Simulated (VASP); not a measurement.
Wanted: the native input for a VASP 6.6.1 run.

```
Task                   : single point
Functional             : r2SCAN
Potentials or basis    : VASP PAW PBE potentials, release 64 (Cr_pv, N)
Cutoff                 : 520 eV
k mesh                 : 7 × 7 × 4
Occupations            : gaussian, width 0.05 eV
Spin                   : collinear spin, antiferromagnetic start
Starting moments       : [3.0, -3.0, 0.0, 0.0] μB
Hubbard terms          : Cr d U = 2 eV
Supercell matrix       : [1, 0, 0, 0, 1, 0, 0, 0, 2]
Further INCAR settings : ALGO = Normal; EDIFF = 1e-07; NBANDS = 29
```

The structure of CrN lies in POSCAR:

```
CrN
1.0
    2.8962474700      0.0000000000      0.0000000000
   -1.4481237300      2.5082238800      0.0000000000
    0.0000000000      0.0000000000      5.6531880800
Cr N
2 2
Direct
    0.0000000000      0.0000000000      0.0000000000
    0.0000000000      0.0000000000      0.5000000000
    0.6666666667      0.3333333333      0.2500000000
    0.6666666667      0.3333333333      0.7500000000
```

The cell comes from a database or a generator and needn't be the stable form of this composition.

The input as run:

INCAR

```
SYSTEM = CrN
PREC = Accurate ; ENCUT = 520
EDIFF = 1E-7 ; ISMEAR = 0
SIGMA = 0.05 ; LREAL = .False.
LASPH = .True. ; NELM = 100
ALGO = Normal ; ISIF = 2
LWAVE = .False. ; LCHARG = .False.
ISPIN = 2 ; MAGMOM = 3 -3 0 0
LORBIT = 11 ; LMAXMIX = 4
LDAU = .True. ; LDAUTYPE = 2
LDAUL = 2 -1 ; LDAUU = 2 0
LDAUJ = 0 0 ; LDAUPRINT = 1
METAGGA = R2SCAN ; LMIXTAU = .True.
NBANDS = 29
```

KPOINTS

```
Automatic mesh
0
Gamma
  7 7 4
  0 0 0
```

Potentials or basis: VASP PAW PBE potentials, release 64 (Cr_pv, N).

Launch:

```bash
$ cat potpaw_PBE.64/Cr_pv/POTCAR potpaw_PBE.64/N/POTCAR > POTCAR
$ mpirun -np 1 vasp_std > vasp.out
```

Results of the run:

- Pressure: -14.7 GPa
- Band gap on the k mesh: 0.45 eV
- Net moment: 0.00 μB per cell
- Site moments: Cr +2.92, -2.92; N +0.00 μB
- Valence electrons inside the program's atomic spheres: Cr 10.69; N 3.68

Caveat: the PAW data sets were made with another functional, which shifts forces and pressure a little; an odd mesh through Γ misses points on the zone boundary, where band edges often lie.

Run time: 9.1 min on 1 thread of AMD EPYC 7R43 64-Core Processor (Zen 3), on a shared host, peak memory 0.17 GiB.
